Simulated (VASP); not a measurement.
```xyz
2
Lattice="0.0000 3.4450 3.4450 3.4450 0.0000 3.4450 3.4450 3.4450 0.0000" Properties=species:S:1:pos:R:3 pbc="T T T"
Rb     0.0000     0.0000     0.0000
Br     3.4450     3.4450     3.4450
```

Computed with G0W0 on PBE orbitals, VASP's PBE PAW potentials (set 64) (plane waves; VASP). Settings: PREC = Normal, 500 eV cut-off, 4×4×4 Γ-centred mesh, Gaussian smearing of 0.010 eV, potentials Rb_sv_GW Br_GW.

The mesh is coarse and the basis finite, so the quasiparticle values are not converged.

Question: The job: RbBr (rock salt), 2 atoms, G0W0@PBE, GW step only, on orbitals read from an earlier run (160 bands, 64 frequency points, 200 eV cut-off for the response function, quasiparticle energies for 16 bands), 500 eV, 4×4×4 Γ-centred mesh. Roughly how much core time does it take on a busy server core?

Answer: About 20 core-minutes (one run on a shared machine, a rough figure). It had 8 irreducible k-points, 160 bands, up to 2120 plane waves and a single GW iteration. The ground-state run before it is not counted.

The compound is RbBr in the rock salt structure. The cell was not relaxed at this level.
